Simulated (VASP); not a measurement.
```xyz
2
Lattice="1.3596 -2.3549 0.0000 1.3596 2.3549 0.0000 0.0000 0.0000 4.2856" Properties=species:S:1:pos:R:3 pbc="T T T"
Ru     1.3596     0.7850     1.0714
Ru     1.3596    -0.7850     3.2142
```

Calculation: PBE GGA, VASP's PBE PAW potentials (set 64) (plane waves; VASP). Numerical set-up: 480 eV cut-off, 18×18×10 Γ-centred mesh, first-order Methfessel-Paxton smearing of 0.10 eV, potentials Ru_pv.

Each row applies one change to this cell, which was relaxed at other settings and keeps the small stress of the first row; at a fixed cut-off the stress holds a Pulay part, so it need not integrate to ΔE exactly. Stress is in GPa, positive when the cell is compressed.

| change | ΔE (meV/atom) | σxx | σyy | σzz | largest shear component, with its sign (GPa) | largest force (eV/Å) |
|---|---|---|---|---|---|---|
| none | 0.0 | 0.55 | 0.55 | 1.68 | 0.00 | 0.000 |
| uniaxial strain of +0.5 % along z | -0.1 | -0.37 | -0.37 | -1.37 | 0.00 | 0.000 |
| uniaxial strain of -0.5 % along z | 1.4 | 1.51 | 1.51 | 4.85 | 0.00 | 0.000 |
| uniaxial strain of +1.0 % along z | 1.0 | -1.24 | -1.24 | -4.34 | 0.00 | 0.000 |
| uniaxial strain of -1.0 % along z | 4.2 | 2.49 | 2.49 | 8.17 | 0.00 | 0.000 |
| uniaxial strain of +1.5 % along z | 3.5 | -2.03 | -2.03 | -7.26 | 0.00 | 0.000 |
| uniaxial strain of -1.5 % along z | ___ | ___ | ___ | ___ | ___ | ___ |
| uniaxial strain of +2.0 % along z | 7.1 | -2.78 | -2.78 | -10.09 | 0.00 | 0.000 |
| uniaxial strain of -2.0 % along z | ___ | ___ | ___ | ___ | ___ | ___ |
| uniaxial strain of +2.5 % along z | 12.0 | -3.49 | -3.49 | -12.79 | 0.00 | 0.000 |
| uniaxial strain of -2.5 % along z | 21.6 | 5.60 | 5.60 | 19.21 | 0.00 | 0.000 |
| uniaxial strain of +3.0 % along z | 18.1 | -4.18 | -4.18 | -15.37 | 0.00 | 0.000 |
| uniaxial strain of -3.0 % along z | 30.7 | 6.70 | 6.70 | 23.24 | 0.00 | 0.000 |

Question: What belongs in the gaps?

Answer: 
- uniaxial strain of -2.0 % along z, ΔE (meV/atom): 14.2
- uniaxial strain of -2.0 % along z, σxx: 4.53
- uniaxial strain of -2.0 % along z, σyy: 4.53
- uniaxial strain of -2.0 % along z, σzz: 15.36
- uniaxial strain of -2.0 % along z, largest shear component, with its sign (GPa): 0.00
- uniaxial strain of -2.0 % along z, largest force (eV/Å): 0.000
- uniaxial strain of -1.5 % along z, ΔE (meV/atom): 8.4
- uniaxial strain of -1.5 % along z, σxx: 3.50
- uniaxial strain of -1.5 % along z, σyy: 3.50
- uniaxial strain of -1.5 % along z, σzz: 11.68
- uniaxial strain of -1.5 % along z, largest shear component, with its sign (GPa): 0.00
- uniaxial strain of -1.5 % along z, largest force (eV/Å): 0.000

Failed runs are left out, and for metals the shear rows, which the mesh's noise covers.

The compound is Ru in the hcp structure.
